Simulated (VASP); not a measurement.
Level of theory: PBEsol GGA, VASP's PBE PAW potentials (set 64) (plane waves; VASP 6.6.1).

VASP input:

**KPOINTS**
```
Automatic mesh
0
gamma
 9 9 9
```

### POSCAR
```
GaAs
1.0
  0.0000000000   2.6086364842   2.6086364842
  2.6086364842   0.0000000000   2.6086364842
  2.6086364842   2.6086364842   0.0000000000
Ga As
1 1
Direct
  0.0000000000   0.0000000000   0.0000000000
  0.2500000000   0.2500000000   0.2500000000
```

### INCAR
```
! general
SYSTEM   =  GaAs
PREC     =  Accurate
ENCUT    =  500   ! plane-wave cut-off (eV)
LREAL    =  F   ! projection in real space or not
LASPH    =  T

! electronic loop
EDIFF    =  1E-6   ! SCF stop (eV)
NELM     =  100   ! most electronic steps
ALGO     =  Normal   ! blocked Davidson
LMAXMIX  =  4   ! l cut-off of mixed one-centre charges

! smearing
ISMEAR   =  0   ! Gaussian
SIGMA    =  0.05   ! width (eV)

! functional
GGA      =  PS   ! PBEsol

! ions
IBRION   =  2
NSW      =  40   ! most ionic steps
ISIF     =  3
EDIFFG   =  -0.02   ! ionic stop
PSTRESS  =  300   ! kbar

! output
LWAVE    =  F
LCHARG   =  F
```

POTCAR, in this order: Ga_d As (PBE.64 set). Program: vasp_std.

Output of the run:

**OSZICAR**
```
       N       E                     dE             d eps       ncg     rms          rms(c)
DAV:   1     0.796485920821E+02    0.79649E+02   -0.93356E+03   942   0.204E+03
DAV:   2    -0.266883376993E+01   -0.82317E+02   -0.79446E+02   990   0.330E+02
DAV:   3    -0.856134755458E+01   -0.58925E+01   -0.58598E+01  1180   0.741E+01
DAV:   4    -0.864904985335E+01   -0.87702E-01   -0.87681E-01  1012   0.100E+01
DAV:   5    -0.865040661837E+01   -0.13568E-02   -0.13567E-02  1130   0.110E+00    0.393E+00
DAV:   6    -0.841680312366E+01    0.23360E+00   -0.30233E-01  1450   0.150E+01    0.238E+00
DAV:   7    -0.835515531803E+01    0.61648E-01   -0.12332E-01  1333   0.390E+00    0.582E-01
DAV:   8    -0.835333721699E+01    0.18181E-02   -0.13441E-02  1065   0.180E+00    0.234E-01
DAV:   9    -0.835340849427E+01   -0.71277E-04   -0.97553E-04  1073   0.346E-01    0.393E-02
DAV:  10    -0.835341599145E+01   -0.74972E-05   -0.94634E-05  1156   0.163E-01    0.179E-02
DAV:  11    -0.835342851416E+01   -0.12523E-04   -0.19052E-05  1025   0.578E-02    0.492E-03
DAV:  12    -0.835342846913E+01    0.45025E-07   -0.97248E-07   755   0.193E-02
   1 F= -.17055762E+01 E0= -.17055762E+01  d E =-.170558E+01
```

**OUTCAR**
```
------------------------ aborting loop because EDIFF is reached ----------------------------------------
  FORCE on cell =-STRESS in cart. coord.  units (eV):
  Direction    XX          YY          ZZ          XY          YZ          ZX
  --------------------------------------------------------------------------------------
  Total        6.6165709      6.6165709      6.6165709      0.0000000      0.0000000      0.0000000
  in kB      298.5883556    298.5883556    298.5883556      0.0000000      0.0000000      0.0000000
  external PRESSURE =      -1.4116444 kB  Pullay stress =     300.0000000 kB
  volume of cell :       35.50
      direct lattice vectors                 reciprocal lattice vectors
     0.000000000  2.608636484  2.608636484    -0.191671014  0.191671014  0.191671014
     2.608636484  0.000000000  2.608636484     0.191671014 -0.191671014  0.191671014
     2.608636484  2.608636484  0.000000000     0.191671014  0.191671014 -0.191671014
  FREE ENERGIE OF THE ION-ELECTRON SYSTEM (eV)
  ---------------------------------------------------
  free  energy   TOTEN  =        -8.3534284691 eV

  energy  without entropy=       -8.3534284691  energy(sigma->0) =       -8.35342847
  enthalpy is  TOTEN    =        -1.7055761979 eV   P V=        6.6478522712

 reached required accuracy - stopping structural energy minimisation
```
(Selected blocks of OUTCAR.)

### OUTCAR
```
 val. band max:        6.4042712407   @ k =   0.0000   0.0000   0.0000

 cond. band min:       7.1980990656   @ k =   0.4444   0.4444   0.0000


 Fermi energy:         6.6215195315

 k-point     1 :       0.0000    0.0000    0.0000
  band No.  band energies     occupation
      1      -9.0492      2.00000
      2      -9.0492      2.00000
      3      -9.0492      2.00000
      4      -8.8878      2.00000
      5      -8.8878      2.00000
      6      -8.3916      2.00000
      7       6.4043      2.00000
      8       6.4043      2.00000
      9       6.4043      2.00000
     10       8.7868      0.00000
     11      10.0763      0.00000
     12      10.0763      0.00000
     13      10.0763      0.00000

 k-point     2 :       0.1111    0.0000    0.0000
  band No.  band energies     occupation
      1      -9.0978      2.00000
      2      -9.0430      2.00000
      3      -9.0430      2.00000
      4      -8.8884      2.00000
      5      -8.8884      2.00000
      6      -8.1675      2.00000
      7       4.6713      2.00000
      8       6.1161      2.00000
      9       6.1161      2.00000
     10       9.1509      0.00000
     11      10.4713      0.00000
     12      10.4714      0.00000
     13      10.9750      0.00000

 k-point     3 :       0.2222    0.0000    0.0000
  band No.  band energies     occupation
      1      -9.1720      2.00000
      2      -9.0285      2.00000
      3      -9.0285      2.00000
      4      -8.8884      2.00000
      5      -8.8884      2.00000
      6      -7.5771      2.00000
      7       2.1777      2.00000
      8       5.5691      2.00000
      9       5.5691      2.00000
     10       8.7029      0.00000
     11      11.0751      0.00000
     12      11.0751      0.00000
     13      13.0508      0.00000

 k-point     4 :       0.3333    0.0000    0.0000
  band No.  band energies     occupation
      1      -9.2274      2.00000
      2      -9.0153      2.00000
      3      -9.0153      2.00000
...
```

The compound is GaAs in the zinc blende structure. It was relaxed first under an external pressure of 30 GPa. At this pressure zinc blende is no longer the stable phase (real GaAs turns into denser, metallic structures), so the cell is a hypothetical one, held in zinc blende by its symmetry.
